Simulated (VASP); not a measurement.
Input:

```
AuCu3
1.0
    3.77582     0.00000     0.00000
    0.00000     3.77582     0.00000
    0.00000     0.00000     3.77582
Cu Au
3 1
Cartesian
  0.00000   1.88791   1.88791
  1.88791   0.00000   1.88791
  1.88791   1.88791   0.00000
  0.00000   0.00000   0.00000
```

Calculation: TPSS meta-GGA, VASP's PBE PAW potentials (set 64) (plane waves; VASP). Run with 520 eV cut-off, 8×8×8 Γ-centred mesh, first-order Methfessel-Paxton smearing of 0.10 eV, potentials Cu Au.

### Question
Give the stress tensor in GPa (positive for a compressed cell).

### Answer

```
-4.36   0.00   0.00
 0.00  -4.36   0.00
 0.00   0.00  -4.36
```
The pressure is its mean diagonal, -4.36 GPa.

The compound is Cu3Au in the L1_2 structure. This cell is one point of a volume scan, at 1.03 of the reference volume.
